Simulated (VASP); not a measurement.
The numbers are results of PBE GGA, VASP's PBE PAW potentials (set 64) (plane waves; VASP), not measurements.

A VASP calculation is set up with these files.

KPOINTS:
```
Automatic mesh
0
Gamma
7 7 2
0 0 0
```

File POSCAR:
```
La
1
    1.8850000000    -3.2649160000     0.0000000000
    1.8850000000     3.2649160000     0.0000000000
    0.0000000000     0.0000000000    12.1600000000
La
4
Direct
 -0.0125300000  -0.0040420000   0.5037580000
 -0.0038560000  -0.0130920000  -0.0013370000
  0.3387770000   0.6723830000   0.2506180000
  0.6776100000   0.3447510000   0.7469610000
```

### INCAR
```
! general
SYSTEM   =  La
PREC     =  Accurate
ENCUT    =  300
LREAL    =  .FALSE.   ! projection in real space or not
LASPH    =  .TRUE.

! electronic loop
EDIFF    =  1E-6   ! SCF stop (eV)
NELM     =  100   ! most electronic steps
ALGO     =  Normal   ! blocked Davidson
LMAXMIX  =  6   ! l cut-off of mixed one-centre charges

! smearing
ISMEAR   =  -1   ! Fermi-Dirac
SIGMA    =  0.1   ! width (eV)

! functional
GGA      =  PE   ! PBE

! ions
ISIF     =  2

! output
LWAVE    =  .FALSE.
LCHARG   =  .FALSE.
```

POTCAR, in this order: La (PBE.64 set). Program: vasp_std.

The run wrote:

File OSZICAR:
```
       N       E                     dE             d eps       ncg     rms          rms(c)
DAV:   1     0.498716909442E+03    0.49872E+03   -0.10796E+04  2632   0.146E+03
DAV:   2     0.799524240407E+02   -0.41876E+03   -0.41464E+03  3856   0.429E+02
DAV:   3    -0.648894043274E+01   -0.86441E+02   -0.85562E+02  4626   0.242E+02
DAV:   4    -0.176615448656E+02   -0.11173E+02   -0.10949E+02  4872   0.845E+01
DAV:   5    -0.194108818426E+02   -0.17493E+01   -0.16892E+01  5192   0.310E+01    0.480E+00
DAV:   6    -0.196443671534E+02   -0.23349E+00   -0.31110E+00  4880   0.129E+01    0.251E+00
DAV:   7    -0.196957747810E+02   -0.51408E-01   -0.15904E+00  5120   0.662E+00    0.173E+00
DAV:   8    -0.196431929905E+02    0.52582E-01   -0.45570E-01  4832   0.378E+00    0.450E-01
DAV:   9    -0.196485764583E+02   -0.53835E-02   -0.63050E-02  4696   0.153E+00    0.164E-01
DAV:  10    -0.196491265661E+02   -0.55011E-03   -0.83239E-03  4992   0.552E-01    0.123E-01
DAV:  11    -0.196492658672E+02   -0.13930E-03   -0.17007E-03  4936   0.233E-01    0.105E-01
DAV:  12    -0.196497554395E+02   -0.48957E-03   -0.23055E-03  4048   0.283E-01    0.428E-02
DAV:  13    -0.196498218615E+02   -0.66422E-04   -0.71337E-04  4872   0.170E-01    0.222E-02
DAV:  14    -0.196498402981E+02   -0.18437E-04   -0.23201E-04  4824   0.813E-02    0.107E-02
DAV:  15    -0.196498442636E+02   -0.39655E-05   -0.67584E-05  4000   0.394E-02    0.596E-03
DAV:  16    -0.196498463090E+02   -0.20454E-05   -0.30360E-05  3512   0.214E-02    0.232E-03
DAV:  17    -0.196498472832E+02   -0.97415E-06   -0.16798E-05  2408   0.140E-02    0.619E-04
DAV:  18    -0.196498482935E+02   -0.10103E-05   -0.10892E-05  2112   0.117E-02    0.422E-04
DAV:  19    -0.196498489468E+02   -0.65324E-06   -0.73602E-06  1912   0.909E-03
   1 F= -.19649849E+02 E0= -.19552970E+02  d E =-.193758E+00
```

OUTCAR:
```
------------------------ aborting loop because EDIFF is reached ----------------------------------------
  FORCE on cell =-STRESS in cart. coord.  units (eV):
  Direction    XX          YY          ZZ          XY          YZ          ZX
  --------------------------------------------------------------------------------------
  Total       -0.3943480     -0.4029446     -0.1223994      0.0243019     -0.0007292     -0.0019219
  in kB       -4.2212716     -4.3132936     -1.3102157      0.2601386     -0.0078058     -0.0205732
  external PRESSURE =      -3.2815936 kB  Pullay stress =       0.0000000 kB
  volume of cell :      149.67
      direct lattice vectors                 reciprocal lattice vectors
     1.885000000 -3.264916000  0.000000000     0.265251989 -0.153143297  0.000000000
     1.885000000  3.264916000  0.000000000     0.265251989  0.153143297  0.000000000
     0.000000000  0.000000000 12.160000000     0.000000000  0.000000000  0.082236842
 POSITION                                       TOTAL-FORCE (eV/Angst)
 -----------------------------------------------------------------------------------
      3.73876      0.02771      6.12570         0.018051     -0.016176     -0.132554
      3.73805     -0.03015     12.14374         0.018926      0.017269      0.039680
      1.90604      1.08920      3.04751        -0.012574     -0.001589     -0.013754
      1.92715     -1.08676      9.08305        -0.024403      0.000496      0.106628
 -----------------------------------------------------------------------------------
    total drift:                               -0.000422     -0.000074     -0.001731
  FREE ENERGIE OF THE ION-ELECTRON SYSTEM (eV)
  ---------------------------------------------------
  free  energy   TOTEN  =       -19.6498489468 eV

  energy  without entropy=      -19.4560910435  energy(sigma->0) =      -19.55297000
```
(Selected blocks of OUTCAR.)

At this cut-off the stress carries a Pulay error, which pulls relaxed volumes low.

The structure is a typed La crystal (P6_3/mmc). The cell was not relaxed at this level, atoms are displaced from their ideal sites.
